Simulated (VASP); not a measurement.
OSZICAR of a VASP run on ZnTe (zinc blende):

### OSZICAR
```
       N       E                     dE             d eps       ncg     rms          rms(c)
DAV:   1     0.110817097955E+03    0.11082E+03   -0.53419E+03  6819   0.400E+02
DAV:   2     0.650219468237E+01   -0.10431E+03   -0.89068E+02  6756   0.131E+02
DAV:   3    -0.514595875286E+01   -0.11648E+02   -0.11400E+02  8015   0.396E+01
DAV:   4    -0.536036020285E+01   -0.21440E+00   -0.21420E+00  7802   0.561E+00
DAV:   5    -0.536213645807E+01   -0.17763E-02   -0.17762E-02  7598   0.494E-01    0.455E+00
DAV:   6    -0.520114602583E+01    0.16099E+00   -0.14747E-01  9120   0.713E+00    0.336E+00
DAV:   7    -0.518796978636E+01    0.13176E-01   -0.37858E-02  8403   0.111E+00    0.151E+00
DAV:   8    -0.518753282676E+01    0.43696E-03   -0.30317E-03  8571   0.366E-01    0.247E-01
DAV:   9    -0.518763662598E+01   -0.10380E-03   -0.94114E-04  7734   0.102E-01    0.787E-02
DAV:  10    -0.518768740696E+01   -0.50781E-04   -0.56976E-05  8226   0.203E-02    0.356E-02
DAV:  11    -0.518772285231E+01   -0.35445E-04   -0.11906E-05  7633   0.922E-03    0.977E-03
DAV:  12    -0.518773127528E+01   -0.84230E-05   -0.58631E-06  7886   0.651E-03    0.600E-03
DAV:  13    -0.518773166767E+01   -0.39239E-06   -0.54564E-07  7754   0.209E-03    0.178E-03
DAV:  14    -0.518773170739E+01   -0.39726E-07   -0.26244E-08  7418   0.482E-04
   1 F= -.51877317E+01 E0= -.51877317E+01  d E =-.438910E-18
 imaginary and real dielectric function
```

### Question
Which electronic solver shows in the log?

### Answer
It is blocked Davidson (ALGO = Normal, or the opening steps of other solvers). The INCAR had ALGO = Normal.

### Question
Can the final energy be trusted as converged?

### Answer
The run converged. It stopped with EDIFF = 1E-7, NELM = 100 (PBE GGA, plane waves, VASP's PBE PAW potentials (set 64)).

The compound is ZnTe in the zinc blende structure. It was relaxed first.
